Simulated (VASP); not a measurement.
## A slab model of Cu(100)-(3x1)-Si surface alloy

Wanted: how Cu(100)-(3x1)-Si surface alloy relaxes, and what it costs to take an electron out.

Method: PBE with D3(BJ), spin-polarised, with small moments to start from; plane waves and PAW (Cu, Si), in VASP 6.6.1.

Most raw output is cut from this account.

### 1. The structure

The cell holds 12 atoms: 11 Cu and 1 Si. Its edges and angles: a = 7.658 Å, b = 2.553 Å, c = 22.715 Å, α = 90.0°, β = 90.0°, γ = 90.0°. Vacuum lies along c.

### 2. Relaxing the slab

All atoms relax at the fixed cell.

Contents of INCAR:

```
SYSTEM = Cu11Si
PREC = Normal
ENCUT = 300
EDIFF = 1E-05
NELM = 120
ISMEAR = -1
SIGMA = 0.1
LREAL = .FALSE.
ALGO = Fast
GGA = PE
IVDW = 12
NBANDS = 83
ISPIN = 2
MAGMOM = 0.6 0.6 0.6 0.6 0.6 0.6 0.6 0.6 0.6 0.6 0.6 0.6
LMAXMIX = 4
LORBIT = 11
LWAVE = .FALSE.
LCHARG = .FALSE.
KPAR = 4
IBRION = 2
NSW = 40
ISIF = 2
EDIFFG = -0.03
POTIM = 0.4
MAXMIX = 40
IDIPOL = 3
LDIPOL = .TRUE.
DIPOL = 0.5 0.5 0.494
```

Contents of POSCAR:

```
Cu11Si
1.0
    7.6579664403      0.0000000000      0.0000000000
    0.0000000000      2.5526554801      0.0000000000
    0.0000000000      0.0000000000     22.7150000000
Cu Si
11 1
Direct
    0.1666666700      0.5000000000      0.3742020691
    0.5000000000      0.5000000000      0.3742020691
    0.8333333300      0.5000000000      0.3742020691
    0.0000000000      0.0000000000      0.4536649791
    0.3333333300      0.0000000000      0.4536649791
    0.6666666700      0.0000000000      0.4536649791
    0.1666666700      0.5000000000      0.5331278891
    0.5000000000      0.5000000000      0.5331278891
    0.8333333300      0.5000000000      0.5331278891
    0.0000000000      0.0000000000      0.6125907990
    0.3333333300      0.0000000000      0.6125907990
    0.6666666700      0.0000000000      0.6257979309
```

Contents of KPOINTS:

```
Automatic mesh
0
Gamma
4 11 1
0 0 0
```

Potentials, in the order of the species: Cu and Si (PBE family, release 64).

Run with:

```bash
> mpirun -np 4 vasp_std
```

It took 18 min on 4 MPI ranks of AMD EPYC 7R43, shared host; peak memory 2 GiB; 70 min of CPU time.

Dispersion corrections of this kind ignore metallic screening and tend to overbind metals. The run keeps the 4 symmetry operations of its start, so it cannot find a distortion of lower symmetry.

The steps of the relaxation:

| step | energy less that of the first step (eV) | largest force (eV/Å) |
| --- | --- | --- |
| 1 | 0.0000 | 0.8443 |
| 2 | -0.0516 | 0.7673 |
| 3 | -0.1190 | 0.4079 |
| 4 | -0.1462 | 0.2728 |
| 5 | -0.1718 | 0.3571 |
| 6 | -0.1895 | 0.0998 |
| 7 | -0.1910 | 0.1181 |
| 8 | -0.1910 | 0.1074 |
| 9 | -0.1910 | 0.1161 |
| 10 | -0.1937 | 0.0480 |
| 11 | -0.1938 | 0.0439 |
| 12 | -0.1944 | 0.0249 |

The atoms that moved most (Å):

| atom | dx | dy | dz | length |
| --- | --- | --- | --- | --- |
| Si12 | 0.000 | 0.000 | -0.310 | 0.310 |
| Cu1 | 0.000 | 0.000 | 0.087 | 0.087 |
| Cu3 | 0.005 | 0.000 | 0.072 | 0.072 |
| Cu2 | -0.005 | 0.000 | 0.072 | 0.072 |
| Cu7 | 0.000 | 0.000 | 0.031 | 0.031 |
| Cu5 | 0.003 | 0.000 | 0.027 | 0.027 |
| Cu4 | -0.003 | 0.000 | 0.027 | 0.027 |
| Cu10 | -0.019 | 0.000 | -0.017 | 0.026 |

The relaxed structure:

```cif
data_structure
_symmetry_space_group_name_H-M 'P 1'
_symmetry_Int_Tables_number 1
_cell_length_a 7.6580
_cell_length_b 2.5527
_cell_length_c 22.7150
_cell_angle_alpha 90.000
_cell_angle_beta 90.000
_cell_angle_gamma 90.000
_cell_volume 444.04
loop_
_atom_site_label
_atom_site_type_symbol
_atom_site_fract_x
_atom_site_fract_y
_atom_site_fract_z
_atom_site_occupancy
Cu1 Cu 0.16667 0.50000 0.37802 1
Cu2 Cu 0.49940 0.50000 0.37737 1
Cu3 Cu 0.83393 0.50000 0.37737 1
Cu4 Cu 0.99962 0.00000 0.45484 1
Cu5 Cu 0.33372 0.00000 0.45484 1
Cu6 Cu 0.66667 0.00000 0.45399 1
Cu7 Cu 0.16667 0.50000 0.53451 1
Cu8 Cu 0.50149 0.50000 0.53358 1
Cu9 Cu 0.83185 0.50000 0.53358 1
Cu10 Cu 0.99753 0.00000 0.61184 1
Cu11 Cu 0.33581 0.00000 0.61184 1
Si12 Si 0.66667 0.00000 0.61217 1
```

Numbers from this step:

```yaml
electronic_cycles: 130
electrons: 125
free_energy_toten: -48.01 eV
energy_at_zero_smearing: -47.93 eV
fermi_energy: -0.491 eV
moment_of_the_cell_from_the_last_line_of_the_log: 0 μB
metallic: yes
dipole_moment: 0, 0, 0.01303 e·Å
```

The spin moment in the PAW sphere vanishes on all atoms.

The run ended after 12 ionic steps, 0.194 eV below its first step, once the forces on the free atoms met EDIFFG = -0.03.

### 3. Vacuum level and density of states

A static run writes the electrostatic potential without exchange and correlation (LVHAR), which is flat in the vacuum and gives the level to count from. The dipole correction cancels the field that unlike faces would set up across the vacuum.

Contents of INCAR:

```
SYSTEM = Cu11Si
PREC = Normal
ENCUT = 300
EDIFF = 1E-06
NELM = 120
ISMEAR = -1
SIGMA = 0.1
LREAL = .FALSE.
ALGO = Fast
GGA = PE
IVDW = 12
NBANDS = 99
ISPIN = 2
MAGMOM = 0.6 0.6 0.6 0.6 0.6 0.6 0.6 0.6 0.6 0.6 0.6 0.6
LMAXMIX = 4
LORBIT = 11
LWAVE = .TRUE.
LCHARG = .TRUE.
IDIPOL = 3
LDIPOL = .TRUE.
DIPOL = 0.5 0.5 0.494
LVHAR = .TRUE.
LVACPOTAV = .TRUE.
LELF = .TRUE.
NEDOS = 1500
```

Contents of POSCAR:

```
Cu11Si
1.0
    7.6579664403      0.0000000000      0.0000000000
    0.0000000000      2.5526554801      0.0000000000
    0.0000000000      0.0000000000     22.7150000000
Cu Si
11 1
Direct
    0.1666666700      0.5000000000      0.3780210127
    0.4993986262      0.5000000000      0.3773734284
    0.8339347038      0.5000000000      0.3773734284
    0.9996160803      0.0000000000      0.4548443423
    0.3337172497      0.0000000000      0.4548443423
    0.6666666700      0.0000000000      0.4539904752
    0.1666666700      0.5000000000      0.5345128920
    0.5014870201      0.5000000000      0.5335794779
    0.8318463099      0.5000000000      0.5335794779
    0.9975275800      0.0000000000      0.6118366714
    0.3358057500      0.0000000000      0.6118366714
    0.6666666700      0.0000000000      0.6121721209
```

KPOINTS is that of step 2.

Run with:

```bash
> mpirun -np 4 vasp_std
```

Elapsed: 6.2 min, on 4 MPI ranks; peak memory 0.89 GiB; 25 min of CPU time.

With spin, VASP writes an ELF for each channel.

Numbers from this step:

```
electronic cycles                          : 36
Fermi energy                               : -0.4916 eV
DOS at the Fermi level                     : 4.966 states/eV/cell
dipole moment                              : 0, 0, 0.01412 e·Å
vacuum levels                              : 4.146, 4.016 eV
work functions of the upper and lower face : 4.638, 4.508 eV
```

The density of states has structure finer than the step of the table below, so its rows give means over 1 eV, whole bins alone (the curve runs from -11.8 to 7.90 eV). Peaks (eV: height): total -1.9: 47.6; Cu s -6.7: 0.980, -4.7: 1.29, 3.7: 0.817, 6.2: 0.735; Cu p 0.8: 0.977, 2.1: 1.01, 3.7: 1.00, 6.1: 1.10; Cu d -1.8: 45.0.

Means over bins of 0.069 eV. The density of states by energy, zero at the Fermi level; means over each step; values in states/eV/cell:

| energy (eV) | total | Cu s | Cu p | Cu d |
| --- | --- | --- | --- | --- |
| -11 | 0.242 | 0.0417 | 0.00861 | 0.00306 |
| -10 | 0.664 | 0.107 | 0.0277 | 0.0118 |
| -9 | 0.413 | 0.0711 | 0.0218 | 0.0145 |
| -8 | 1.27 | 0.474 | 0.0790 | 0.0446 |
| -7 | 1.66 | 0.606 | 0.147 | 0.129 |
| -6 | 2.52 | 0.791 | 0.257 | 0.458 |
| -5 | 8.22 | 1.15 | 0.489 | 4.47 |
| -4 | 21.9 | 0.642 | 0.824 | 17.4 |
| -3 | 34.3 | 0.208 | 0.766 | 30.7 |
| -2 | 43.2 | 0.262 | 0.447 | 40.5 |
| -1 | 8.58 | 0.371 | 0.421 | 6.61 |
| 0 | 3.98 | 0.371 | 0.635 | 1.51 |
| 1 | 3.91 | 0.372 | 0.859 | 1.05 |
| 2 | 3.77 | 0.307 | 0.901 | 0.731 |
| 3 | 3.40 | 0.401 | 0.781 | 0.624 |
| 4 | 4.54 | 0.623 | 0.872 | 0.707 |
| 5 | 5.64 | 0.488 | 0.802 | 0.620 |
| 6 | 6.87 | 0.596 | 0.915 | 0.705 |
| 7 | 6.96 | 0.487 | 0.838 | 0.599 |

Zero at the Fermi level. Table of planar average of the electrostatic potential by height:

| height (Å) | planar average of the electrostatic potential (eV) |
| --- | --- |
| 0.0 | 4.53 |
| 0.5 | 4.51 |
| 1.0 | 4.51 |
| 1.5 | 4.51 |
| 2.0 | 4.51 |
| 2.5 | 4.51 |
| 3.0 | 4.51 |
| 3.5 | 4.51 |
| 4.0 | 4.51 |
| 4.5 | 4.51 |
| 5.0 | 4.50 |
| 5.5 | 4.49 |
| 6.0 | 4.46 |
| 6.5 | 4.33 |
| 7.0 | 3.87 |
| 7.5 | 2.32 |
| 8.0 | -5.00 |
| 8.5 | -12.2 |
| 9.0 | -8.40 |
| 9.5 | -2.48 |
| 10.0 | -10.2 |
| 10.5 | -11.9 |
| 11.0 | -4.09 |
| 11.5 | -4.96 |
| 12.0 | -12.4 |
| 12.5 | -9.66 |
| 13.0 | -2.59 |
| 13.5 | -10.5 |
| 14.0 | -15.0 |
| 14.5 | -5.35 |
| 15.0 | 2.15 |
| 15.5 | 3.95 |
| 16.0 | 4.45 |
| 16.5 | 4.59 |
| 17.0 | 4.62 |
| 17.5 | 4.63 |
| 18.0 | 4.64 |
| 18.5 | 4.64 |
| 19.0 | 4.64 |
| 19.5 | 4.64 |
| 20.0 | 4.64 |
| 20.5 | 4.64 |
| 21.0 | 4.64 |
| 21.5 | 4.64 |
| 22.0 | 4.64 |
| 22.5 | 4.57 |

Density of states in the PAW spheres, an atom over height of the layer and energy from the Fermi level.

Ten even steps from '_' (0.03 states/eV) to '@' (5.01 states/eV), each cell a mean:
```
________
________
________
________
::..____
%%++----
@@**++**
%%**++**
**++++++
==**##--
--==++::
::====..
..====..
__::::__
____..__
________
________
________
________
________
________
________
```
Columns: height of the layer (Å) from 8.6 to 13.9; rows upwards: energy from the Fermi level (eV) from -7.9 to 0.5.

ELF of up spins in the ca plane at fractional y = 0.000, with atoms of Cu and Si within 0.2 Å of it. It is the smooth field of the valence electrons, not physical close to the nuclei.

Values, 11 rows by 16 columns, each cell a mean:
```
0.05 0.13 0.25 0.25 0.10 0.18 0.25 0.18 0.08 0.15 0.12 0.02 0.00 0.00 0.00 0.00
0.08 0.16 0.26 0.28 0.22 0.27 0.26 0.34 0.39 0.29 0.07 0.04 0.00 0.00 0.00 0.00
0.03 0.15 0.26 0.26 0.15 0.21 0.27 0.55 0.71 0.71 0.22 0.03 0.00 0.00 0.00 0.00
0.03 0.13 0.25 0.23 0.03 0.14 0.27 0.49 0.42 0.82 0.34 0.00 0.00 0.00 0.00 0.00
0.03 0.15 0.26 0.26 0.15 0.21 0.27 0.55 0.71 0.70 0.22 0.06 0.00 0.00 0.00 0.00
0.10 0.16 0.26 0.28 0.22 0.27 0.26 0.34 0.39 0.29 0.07 0.05 0.00 0.00 0.00 0.00
0.06 0.13 0.25 0.25 0.10 0.18 0.25 0.18 0.08 0.15 0.06 0.00 0.00 0.00 0.00 0.00
0.03 0.12 0.25 0.24 0.05 0.15 0.24 0.16 0.05 0.17 0.10 0.00 0.00 0.00 0.00 0.00
0.05 0.13 0.25 0.28 0.20 0.25 0.26 0.25 0.20 0.18 0.07 0.02 0.00 0.00 0.00 0.00
0.06 0.13 0.25 0.28 0.20 0.25 0.26 0.25 0.20 0.18 0.07 0.02 0.00 0.00 0.00 0.00
0.04 0.12 0.25 0.24 0.05 0.15 0.24 0.16 0.04 0.17 0.10 0.00 0.00 0.00 0.00 0.00
```
Columns run along c (16.0 Å, from fractional 0.26 to 0.96 of the cell), rows up along a (7.7 Å). Atoms in or near the plane, at fractional coordinates: Cu at (0.45, 0.00), Cu at (0.45, 0.33), Cu at (0.45, 0.67), Cu at (0.61, 0.00), Cu at (0.61, 0.34), Si at (0.61, 0.67).

ELF of down spins in the ca plane at fractional y = 0.000, with atoms of Cu and Si within 0.2 Å of it. It is the smooth field of the valence electrons, not physical close to the nuclei.

Ten even steps from '0' (0.00) to '9' (0.89), each cell a mean:
```
00011223322100122222210011122000000000000000
00011223332211223222221111112000000000000000
10012232233222233223333332210000000000000000
10012232233222233223456665421002000000000000
00012223332211223234678898742000000000000000
00011223322100122235664699863300000000000000
00011222322000022235631389974100000000000000
00011223322100122235653599963500000000000000
00012223332211222234677899752110000000000000
10012232233222233223567877531002000000000000
30012232233222233223333443210000000000000000
00012223332222223223221221110000000000000000
11011223322100122222210011110000000000000000
00001223322000022222200011140000000000000000
00001223322100122222210011121000000000000000
00011223332211223222221111110000000000000000
10011222233222233223322222210000000000000000
20011222233222233223322222210000000000000000
00011223332222223223222222110000000000000000
00001223322100122222210011112000000000000000
00001223322000022222200011140000000000000000
```
Columns run along c (16.0 Å, from fractional 0.26 to 0.96 of the cell), rows up along a (7.7 Å). Atoms in or near the plane, at fractional coordinates: Cu at (0.45, 0.00), Cu at (0.45, 0.33), Cu at (0.45, 0.67), Cu at (0.61, 0.00), Cu at (0.61, 0.34), Si at (0.61, 0.67).

Electrostatic potential energy in the ca plane at fractional y = 0.000, with atoms of Cu and Si within 0.2 Å of it. With pseudopotentials it is smooth inside the atoms' cores, unlike the true potential.

Ten even steps from '0' (-45 eV) to '9' (4 eV), each cell a mean:
```
99999999996100379999510038999999999999999999
99999999998533689999842369999999999999999999
99999999999878899889987889999999999999999999
99999998899988999889988889999999999999999999
99999999998756899998865579999999999999999999
99999999997311489998610048999999999999999999
99999999995100279998400017999999999999999999
99999999996100389998500037999999999999999999
99999999998533689998741368999999999999999999
99999999999878899889887789999999999999999999
99999998899988999889988899999999999999999999
99999999998755799999865589999999999999999999
99999999997311489999620158999999999999999999
99999999996100279998500037999999999999999999
99999999996100379999610048999999999999999999
99999999998533689999853479999999999999999999
99999999899878899889988899999999999999999999
99999998899988999889998899999999999999999999
99999999998756799999875689999999999999999999
99999999997311489999731258999999999999999999
99999999996100279998500037999999999999999999
```
Columns run along c (16.0 Å, from fractional 0.26 to 0.96 of the cell; values clipped at the 3rd and 97th percentile), rows up along a (7.7 Å). Atoms in or near the plane, at fractional coordinates: Cu at (0.45, 0.00), Cu at (0.45, 0.33), Cu at (0.45, 0.67), Cu at (0.61, 0.00), Cu at (0.61, 0.34), Si at (0.61, 0.67).

The map of layer states is cut here 0.5 eV above the Fermi level, so it leaves out the states above that.

The vacuum level lies 4.64 eV above the Fermi level at the upper face; the two faces differ by 0.13 eV, the step that the slab's dipole of 0.014 e·Å makes.

The program found no field-free point at its default tolerance, and its printed vacuum level lies off the flat part of the planar average, by -0.01 eV at the upper face; the levels here are read from the flat part.

On this mesh the fine structure of the density of states is sampling noise, and high empty states may be cut by the number of bands.

### 4. Tunnelling image, filled states within 1 eV

A partial density over this window, at constant height above the top atom, is the Tersoff-Hamann picture of a tunnelling image.

Contents of INCAR:

```
SYSTEM = Cu11Si
PREC = Normal
ENCUT = 300
EDIFF = 1E-05
NELM = 120
ISMEAR = -1
SIGMA = 0.1
LREAL = .FALSE.
ALGO = Fast
GGA = PE
IVDW = 12
NBANDS = 100
ISPIN = 2
MAGMOM = 0.6 0.6 0.6 0.6 0.6 0.6 0.6 0.6 0.6 0.6 0.6 0.6
LMAXMIX = 4
LWAVE = .FALSE.
LCHARG = .FALSE.
ISTART = 1
LPARD = .TRUE.
NBMOD = -3
EINT = -1 0
LSEPB = .FALSE.
LSEPK = .FALSE.
```

POSCAR is that of step 3.

KPOINTS is that of step 3.

The run starts from files that an earlier step left in the folder.

Run with:

```bash
> mpirun -np 4 vasp_std
```

Run time: 5.6 s. Hardware: 4 MPI ranks; 19 s of CPU time.

Local density of states in the window along a and b. Constant height, 2.5 Å above the top atom.

Ten even steps from '_' (0.63 × 1e-3 e/Å³) to '@' (1.48 × 1e-3 e/Å³), each cell a mean:
```
::::............::::::......::--++**%%@@@@@@##++==::......::
::::..............::::......::--==**%%@@@@%%##++==::........
............................::--==**##%%%%%%##++--::........
..............................::==++##%%%%##**==--::........
..............................::--++**######++==::..........
........................____....--==++******++--::....____..
......................________..::--++++++++==--::..______..
....................__________..::--==++++==--::..__________
__..................____________..::--======--::..__________
__......____......______________..::--------::....__________
____..________....______________..::::------::..____________
____..________....______________..::::------::..____________
____..________....______________..::::------::..____________
__......____......______________..::--------::....__________
__..................____________..::--======--::..__________
....................__________..::--==++++==--::..__________
......................________..::--++++++++==--::..______..
........................____....--==++******++--::....____..
..............................::--++**######++==::..........
..............................::==++##%%%%##**==--::........
............................::--==**##%%%%%%##++--::........
::::..............::::......::--==**%%@@@@%%##++==::........
::::............::::::......::--++**%%@@@@@@##++==::......::
::::............::::::......::--++##%%@@@@@@##**==::......::
```
Columns: along a (fractional) from 0 to 0.984; rows upwards: along b (fractional) from 0 to 0.958.

[end of part 1 of 2]

[Lines on the potential files, build, host, timing and source positions are cut from VASP's logs without a mark.]

[Logs are printed without paths, hosts, clocks, repeated set-up lines and the standing remarks that a program may print on its own settings, such as how far it seeks lower states.]

[Hosts, paths, dates, database ids (printed as entryN), source tags and the programs' standing remarks are cut or masked in the printed files.]

[Runs that stopped without an error message from VASP are left out.]

[In band tables of VASP the shares of atoms and orbitals are scaled to a sum of 1 inside the atoms' spheres.]
